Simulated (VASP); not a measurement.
These are PBE GGA with D4 dispersion, VASP's PBE PAW potentials (set 64) (plane waves; VASP) values and carry that method's errors.

A VASP calculation is set up with these files.

**INCAR**
```
SYSTEM = VN
PREC = Accurate
ENCUT = 520
EDIFF = 1E-7
NELM = 100
ALGO = Normal
LREAL = .FALSE.
LASPH = .TRUE.
ISMEAR = 0
SIGMA = 0.05
GGA = PE
IVDW = 13
LMAXMIX = 4
LWAVE = .FALSE.
LCHARG = .FALSE.
LORBIT = 11
ICHARG = 11
```

KPOINTS:
```
k-points along high-symmetry lines
15
Line-mode
Reciprocal
  0.000000   0.000000   0.000000 ! GAMMA
  0.500000   0.000000   0.500000 ! X

  0.500000   0.000000   0.500000 ! X
  0.625000   0.250000   0.625000 ! U

  0.375000   0.375000   0.750000 ! K
  0.000000   0.000000   0.000000 ! GAMMA

  0.000000   0.000000   0.000000 ! GAMMA
  0.500000   0.500000   0.500000 ! L

  0.500000   0.500000   0.500000 ! L
  0.500000   0.250000   0.750000 ! W

  0.500000   0.250000   0.750000 ! W
  0.500000   0.000000   0.500000 ! X
```

### POSCAR
```
VN
1
    0.0000000000     2.0424289067     2.0424289067
    2.0424289067     0.0000000000     2.0424289067
    2.0424289067     2.0424289067     0.0000000000
V N
1 1
Direct
  0.0000000000   0.0000000000   0.0000000000
  0.5000000000   0.5000000000   0.5000000000
```

POTCAR, in this order: V_sv N (PBE.64 set). Program: vasp_std. Read from the step before: CHGCAR.

Task: What will the output report for the number of irreducible k-points (NKPTS), largest plane-wave count, number of space-group operations, FFT grid (NGX, NGY, NGZ)?

Result: 
```json
{
  "number of irreducible k-points (NKPTS)": "90",
  "largest_plane_wave_count": "471",
  "number_of_space_group_operations": "48",
  "FFT grid (NGX, NGY, NGZ)": "24 × 24 × 24"
}
```

The compound is VN in the rock salt structure, which distorts at low temperature. It was relaxed first. The run is not spin-polarised, so no magnetic state was tried.
